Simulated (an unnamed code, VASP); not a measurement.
# Ni (Ni wire along [111], 13 atoms a period): VASP beside the unnamed code, part 2 of 2

Aim: how closely do two programs agree when they are given the same cell, functional and k mesh? The cell is taken from a series of runs on this material, whose earlier steps may have relaxed, scaled, displaced or heated it; both programs get it as it stands.

VASP 6.6.1 and the unnamed code.

So far: The structure; the unnamed code: single point, PBE.

## Step 3: VASP: single point, PBE

Level of this step: PBE, spin-polarised from a ferromagnetic start; plane waves and PAW (Ni) (VASP).

The same cell, functional, mesh and smearing now go to VASP, with its own data sets.

Lines of VASP's logs that name or quote its potential files are left out.

INCAR

```
SYSTEM = Ni
PREC = Accurate
ENCUT = 520
EDIFF = 1E-06
NELM = 200
ISMEAR = -1
SIGMA = 0.05
LREAL = .FALSE.
ALGO = Normal
GGA = PE
NBANDS = 93
ISPIN = 2
MAGMOM = 0.69 0.69 0.31 0.69 0.72 0.72 0.72 0.72 0.72 0.72 0.69 0.69 0.69
LASPH = .TRUE.
LMAXMIX = 4
LORBIT = 11
LWAVE = .FALSE.
LCHARG = .FALSE.
ISIF = 2
GGA_COMPAT = .FALSE.
KPAR = 4
```

POSCAR

```
Ni
1.0
   11.7780000000      0.0000000000      0.0000000000
    0.0000000000     11.1110000000      0.0000000000
    0.0000000000      0.0000000000      5.8010620094
Ni
13
Direct
    0.2987063660      0.5000000000      0.0000000000
    0.3992810520      0.6847098660      0.0001217800
    0.5000000000      0.5000000000      0.0000000000
    0.6007189480      0.6847098660      0.0001217800
    0.3973415130      0.4371923760      0.3379439420
    0.5000000000      0.6255978040      0.3379768310
    0.6026584870      0.4371923760      0.3379439420
    0.3973415130      0.5628076240      0.6620560580
    0.5000000000      0.3744021960      0.6620231690
    0.6026584870      0.5628076240      0.6620560580
    0.3992810520      0.3152901340      0.9998782200
    0.6007189480      0.3152901340      0.9998782200
    0.7012936340      0.5000000000      0.0000000000
```

KPOINTS

```
Automatic mesh
0
Gamma
1 1 14
0 0 0
```

Potentials, in the order of the species: Ni (PBE family, release 64).

On the command line:

```sh
> mpirun -np 4 vasp_std
```

Numbers of over 12 decimals in the logs are rounded to 6 here.

Output:

```text
[banner, memory and clock lines left out]
running    4 mpi-ranks, on    1 nodes
 distrk:  each k-point on    1 cores,    4 groups
 distr:  one band on    1 cores,    1 groups

 POSCAR found type information on POSCAR Ni
 POSCAR found :  1 types and      13 ions
 LDA part: xc-table for (Slater+PW92), standard interpolation
 POSCAR, INCAR and KPOINTS ok, starting setup
 FFT: planning ... GRIDC
 FFT: planning ... GRID_SOFT
 FFT: planning ... GRID
 WAVECAR not read
 entering main loop
       N       E                     dE             d eps       ncg     rms          rms(c)
DAV:   1     0.816205437647E+03    0.81621E+03   -0.50921E+04  2976   0.124E+03
DAV:   2    -0.144082084859E+02   -0.83061E+03   -0.78493E+03  2991   0.290E+02
DAV:   3    -0.620004734881E+02   -0.47592E+02   -0.45113E+02  3226   0.984E+01
DAV:   4    -0.629002697833E+02   -0.89980E+00   -0.89483E+00  3400   0.152E+01
DAV:   5    -0.629161514052E+02   -0.15882E-01   -0.15880E-01  4403   0.136E+00    0.268E+01
DAV:   6    -0.634346084635E+02   -0.51846E+00   -0.68740E+01  3339   0.822E+01    0.379E+01
DAV:   7    -0.631572329691E+02    0.27738E+00   -0.45307E+01  3366   0.114E+02    0.403E+01
DAV:   8    -0.549912431732E+02    0.81660E+01   -0.12041E+01  4026   0.498E+01    0.193E+01
DAV:   9    -0.592215789513E+02   -0.42303E+01   -0.16220E+01  3544   0.564E+01    0.426E+01
DAV:  10    -0.552268854289E+02    0.39947E+01   -0.31623E+01  3126   0.308E+01    0.192E+01
DAV:  11    -0.542186638512E+02    0.10082E+01   -0.20924E+00  3526   0.203E+01    0.643E+00
DAV:  12    -0.542711425073E+02   -0.52479E-01   -0.98566E-01  3381   0.101E+01    0.646E+00
DAV:  13    -0.541820567562E+02    0.89086E-01   -0.28069E-01  3094   0.724E+00    0.386E+00
DAV:  14    -0.541671617326E+02    0.14895E-01   -0.79805E-02  3230   0.393E+00    0.342E+00
[...]
DAV:  27    -0.541107283154E+02   -0.29417E-03   -0.17139E-05  3047   0.280E-02    0.101E-02
DAV:  28    -0.541109351085E+02   -0.20679E-03   -0.12491E-05  3098   0.219E-02    0.107E-02
DAV:  29    -0.541110223564E+02   -0.87248E-04   -0.70854E-06  2995   0.170E-02    0.425E-03
DAV:  30    -0.541110488191E+02   -0.26463E-04   -0.29974E-06  2702   0.844E-03    0.364E-03
DAV:  31    -0.541110569293E+02   -0.81102E-05   -0.84381E-07  2197   0.682E-03    0.248E-03
DAV:  32    -0.541110613160E+02   -0.43867E-05   -0.57600E-07  2056   0.453E-03    0.100E-03
DAV:  33    -0.541110633837E+02   -0.20677E-05   -0.29476E-07  2041   0.328E-03    0.139E-03
DAV:  34    -0.541110640626E+02   -0.67889E-06   -0.12901E-07  2024   0.272E-03
   1 F= -.54111064E+02 E0= -.54016801E+02  d E =-.188526E+00  mag=     8.1662
```

From OUTCAR (step 3):

```text
ion  position               nearest neighbor table
   1  0.299  0.500  0.000-   2 2.37  11 2.37   3 2.37   8 2.38   5 2.38
   2  0.399  0.685  0.000-   1 2.37   3 2.37   4 2.37   6 2.38   8 2.38
   3  0.500  0.500  0.000-   2 2.37   4 2.37  11 2.37  12 2.37   1 2.37  13 2.37   9 2.41   6 2.41
                            10 2.41   7 2.41   8 2.41   5 2.41
   4  0.601  0.685  0.000-  13 2.37   3 2.37   2 2.37   6 2.38  10 2.38
   5  0.397  0.437  0.338-   9 2.34   8 2.34   1 2.38  11 2.38   3 2.41   6 2.42   7 2.42
   6  0.500  0.626  0.338-   8 2.34  10 2.34   2 2.38   4 2.38   3 2.41   5 2.42   7 2.42
   7  0.603  0.437  0.338-   9 2.34  10 2.34  13 2.38  12 2.38   3 2.41   6 2.42   5 2.42
   8  0.397  0.563  0.662-   6 2.34   5 2.34   1 2.38   2 2.38   3 2.41   9 2.42  10 2.42
   9  0.500  0.374  0.662-   5 2.34   7 2.34  11 2.38  12 2.38   3 2.41   8 2.42  10 2.42
  10  0.603  0.563  0.662-   6 2.34   7 2.34  13 2.38   4 2.38   3 2.41   9 2.42   8 2.42
  11  0.399  0.315  1.000-   1 2.37   3 2.37  12 2.37   9 2.38   5 2.38
  12  0.601  0.315  1.000-  13 2.37   3 2.37  11 2.37   9 2.38   7 2.38
  13  0.701  0.500  0.000-   4 2.37  12 2.37   3 2.37  10 2.38   7 2.38

  LATTYP: Found a simple orthorhombic cell.
 ALAT       =     5.8010620094
 B/A-ratio  =     1.9153389469
 C/A-ratio  =     2.0303178937

 Subroutine GETGRP returns: Found  4 space group operations
 (whereof  4 operations were pure point group operations)

The static configuration has the point symmetry C_2h.

 Found      8 irreducible k-points:

   k-points           NKPTS =      8   k-points in BZ     NKDIM =      8   number of bands    NBANDS=     93

   dimension x,y,z NGX =    90 NGY =   84 NGZ =   48
   dimension x,y,z NGXF=   180 NGYF=  168 NGZF=   96

   ENCUT  =  520.0 eV  38.22 Ry    6.18 a.u.  21.90 20.66 10.79*2*pi/ulx,y,z

   NELECT =     130.0000    total number of electrons

 k-points in reciprocal lattice and weights: Automatic mesh
   0.00000000  0.00000000  0.00000000       0.071
   0.00000000  0.00000000  0.07142857       0.143
   0.00000000  0.00000000  0.14285714       0.143
   0.00000000  0.00000000  0.21428571       0.143
   0.00000000  0.00000000  0.28571429       0.143
   0.00000000  0.00000000  0.35714286       0.143
   0.00000000  0.00000000  0.42857143       0.143
   0.00000000  0.00000000  0.50000000       0.071

 average (electrostatic) potential at core
       1 -92.3613       2 -92.3571       3 -93.1873       4 -92.3571       5 -92.6593
       6 -92.6602       7 -92.6593       8 -92.6593       9 -92.6602      10 -92.6593
      11 -92.3571      12 -92.3571      13 -92.3613

 E-fermi :  -1.4948

 spin component 1
 k-point     1 :       0.0000    0.0000    0.0000
  band No.  band energies     occupation
    ...
     65      -2.0734      0.99999
     66      -2.0730      0.99999
     67      -2.0067      0.99996
     68      -1.8668      0.99941
     69      -1.7111      0.98695
     70      -1.2709      0.01122
     71      -1.2606      0.00915
     72      -1.2188      0.00399
     73      -0.6711      0.00000
     74       0.8679      0.00000
    ...

 k-point     2 :       0.0000    0.0000    0.0714
  band No.  band energies     occupation
    ...
     65      -2.0770      0.99999
     66      -2.0767      0.99999
     67      -2.0319      0.99998
     68      -1.8336      0.99886
     69      -1.8134      0.99830
     70      -1.2621      0.00943
     71      -1.2099      0.00334
     72      -1.1718      0.00156
     73      -0.5558      0.00000
     74       0.4086      0.00000
    ...

 k-point     3 :       0.0000    0.0000    0.1429
  band No.  band energies     occupation
    ...
     65      -2.0876      0.99999
     66      -2.0874      0.99999
     67      -2.0721      0.99999
     68      -1.9538      0.99990
     69      -1.7696      0.99591
     70      -1.2342      0.00543
     71      -1.1824      0.00193
     72      -1.0594      0.00017
     73      -0.2425      0.00000
     74      -0.0900      0.00000
    ...

 k-point     4 :       0.0000    0.0000    0.2143
  band No.  band energies     occupation
    ...
     65      -2.1038      0.99999
     66      -2.1037      0.99999
     67      -2.0994      0.99999
     68      -2.0447      0.99998
     69      -1.7027      0.98460
     70      -1.1858      0.00207
     71      -1.1350      0.00075
     72      -0.9603      0.00002
     73      -0.5371      0.00000
     74      -0.5349      0.00000
    ...

 k-point     5 :       0.0000    0.0000    0.2857
  band No.  band energies     occupation
    ...
     65      -2.1179      1.00000
     66      -2.1178      1.00000
     67      -2.1114      1.00000
     68      -2.0949      0.99999
     69      -1.6432      0.95106
     70      -1.1230      0.00059
     71      -1.0803      0.00025
     72      -0.9088      0.00001
     73      -0.9031      0.00001
     74      -0.8434      0.00000
    ...

 k-point     6 :       0.0000    0.0000    0.3571
  band No.  band energies     occupation
    ...
     65      -2.1158      1.00000
     66      -2.1122      1.00000
     67      -2.1048      0.99999
     68      -2.1048      0.99999
     69      -1.5967      0.88480
     70      -1.2459      0.00684
     71      -1.2428      0.00644
     72      -1.0006      0.00005
     73      -0.9494      0.00002
     74      -0.6937      0.00000
    ...

  Total        0.1254808      0.1018819      0.0922368      0.0000000      0.0156197      0.0000000
  in kB        0.2648229      0.2150182      0.1946627      0.0000000      0.0329648      0.0000000
  external PRESSURE =       0.2248346 kB  Pullay stress =       0.0000000 kB

  energy-cutoff  :      520.00
  volume of cell :      759.16
      direct lattice vectors                 reciprocal lattice vectors
    11.778000000  0.000000000  0.000000000     0.084904058  0.000000000  0.000000000
     0.000000000 11.111000000  0.000000000     0.000000000  0.090000900  0.000000000
     0.000000000  0.000000000  5.801062009     0.000000000  0.000000000  0.172382229

 POSITION                                       TOTAL-FORCE (eV/Angst)
 -----------------------------------------------------------------------------------
      3.51816      5.55550      0.00000        -0.000672      0.000000     -0.000000
      4.70273      7.60781      0.00071        -0.000316      0.000618      0.000186
      5.88900      5.55550      0.00000         0.000000      0.000000     -0.000000
      7.07527      7.60781      0.00071         0.000316      0.000618      0.000186
      4.67989      4.85764      1.96043        -0.000740     -0.000182     -0.009283
      5.88900      6.95102      1.96062         0.000000      0.000988     -0.009206
      7.09811      4.85764      1.96043         0.000740     -0.000182     -0.009283
      4.67989      6.25336      3.84063        -0.000740      0.000182      0.009283
      5.88900      4.15998      3.84044        -0.000000     -0.000988      0.009206
      7.09811      6.25336      3.84063         0.000740      0.000182      0.009283
      4.70273      3.50319      5.80036        -0.000316     -0.000618     -0.000186
      7.07527      3.50319      5.80036         0.000316     -0.000618     -0.000186
      8.25984      5.55550      0.00000         0.000672      0.000000     -0.000000
 -----------------------------------------------------------------------------------
    total drift:                               -0.000000      0.000000     -0.000000

  FREE ENERGIE OF THE ION-ELECTRON SYSTEM (eV)
  ---------------------------------------------------
  free  energy   TOTEN  =       -54.1110640626 eV

  energy  without entropy=      -53.9225375978  energy(sigma->0) =      -54.01680083

 total charge
# of ion       s       p       d       tot
------------------------------------------
    1        0.475   0.242   8.413   9.130
    2        0.475   0.242   8.413   9.130
    3        0.532   0.612   8.362   9.506
    4        0.475   0.242   8.413   9.130
    5        0.504   0.373   8.348   9.225
    6        0.504   0.373   8.348   9.225
    7        0.504   0.373   8.348   9.225
    8        0.504   0.373   8.348   9.225
    9        0.504   0.373   8.348   9.225
   10        0.504   0.373   8.348   9.225
   11        0.475   0.242   8.413   9.130
   12        0.475   0.242   8.413   9.130
   13        0.475   0.242   8.413   9.130
--------------------------------------------------
tot          6.405   4.302 108.925 119.632

 magnetization (x)
# of ion       s       p       d       tot
------------------------------------------
    1       -0.009  -0.010   0.691   0.672
    2       -0.009  -0.010   0.689   0.670
    3       -0.010  -0.024   0.306   0.271
    4       -0.009  -0.010   0.689   0.670
    5       -0.006  -0.021   0.708   0.681
    6       -0.006  -0.021   0.706   0.679
    7       -0.006  -0.021   0.708   0.681
    8       -0.006  -0.021   0.708   0.681
    9       -0.006  -0.021   0.706   0.679
   10       -0.006  -0.021   0.708   0.681
   11       -0.009  -0.010   0.689   0.670
   12       -0.009  -0.010   0.689   0.670
   13       -0.009  -0.010   0.691   0.672
--------------------------------------------------
tot         -0.102  -0.208   8.686   8.376

[... 6 further parts left out ...]
```

## Step 4: Comparison

Known differences besides the potentials themselves: VASP starts from the moments at which the unnamed code ended; the data sets hold 234 valence electrons in the unnamed code (on its PAW soft_1 files) and 130 in VASP; the cutoff is 420 eV in the unnamed code and 520 eV in VASP; site moments are counted in spheres of each program's own size. Total energies have different zeros and are not compared.

Compared:

```tsv
quantity	unnamed code	VASP	difference
total moment (μB)	8.28	8.17	+0.11
moment on Ni7 (μB)	0.72	0.68	+0.04
moment on Ni8 (μB)	0.72	0.68	+0.04
moment on Ni5 (μB)	0.72	0.68	+0.04
moment on Ni10 (μB)	0.72	0.68	+0.04
moment on Ni9 (μB)	0.72	0.68	+0.04
moment on Ni6 (μB)	0.72	0.68	+0.04
moment on Ni1 (μB)	0.69	0.67	+0.02
moment on Ni13 (μB)	0.69	0.67	+0.02
```

## Step 5: Outcome

* difference in total moment (single point, PBE): 0.11 μB

What this shows: The difference in total moment is 0.11 μB (single point, PBE). The data sets hold unlike numbers of valence electrons (234 in the unnamed code and 130 in VASP), so part of the differences may come from the potentials. Such differences can come from data sets, numerical settings and the points named under the comparisons, not from the functional's error against experiment.

[Lines on the potential files, build, host, timing and source positions are cut from VASP's logs without a mark.]

[Logs are printed without paths, hosts, clocks, repeated set-up lines and the standing remarks that a program may print on its own settings, such as how far it seeks lower states.]

[Hosts, paths, dates, database ids (printed as entryN), source tags and the programs' standing remarks are cut or masked in the printed files.]

[VASP runs that did not converge can be left out without a line of their own.]
